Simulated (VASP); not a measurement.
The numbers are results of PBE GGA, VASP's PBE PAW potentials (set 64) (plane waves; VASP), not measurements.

VASP ran on this input.

**POSCAR**
```
Tl
1
    1.6828970000    -2.9222570000     0.0000000000
    1.6828970000     2.9222570000     0.0000000000
    0.0000000000     0.0000000000     5.6381070000
Tl
2
Direct
  0.3333330000   0.6666670000   0.2500000000
  0.6786100000   0.3452760000   0.7500000000
```

KPOINTS:
```
Automatic mesh
0
Gamma
11 11 6
0 0 0
```

### INCAR
```
SYSTEM = Tl
PREC = Accurate
ENCUT = 400
EDIFF = 1E-6
NELM = 100
ALGO = Normal
LREAL = .FALSE.
LASPH = .TRUE.
ISMEAR = 1
SIGMA = 0.1
GGA = PE
LMAXMIX = 4
LWAVE = .FALSE.
LCHARG = .FALSE.
ISIF = 2
```

POTCAR, in this order: Tl_d (PBE.64 set). Program: vasp_std.

### Question
What will the output report for the number of irreducible k-points (NKPTS), number of bands (NBANDS), largest plane-wave count, number of space-group operations, FFT grid (NGX, NGY, NGZ)?

### Answer

```
Item                                           Value
--------------------------------------  ------------
number of irreducible k-points (NKPTS)           244
number of bands (NBANDS)                          17
largest plane-wave count                        1034
number of space-group operations                   4
FFT grid (NGX, NGY, NGZ)                24 × 24 × 40
```

The compound is Tl in the hcp structure. The cell was not relaxed at this level, atoms are displaced from their ideal sites.
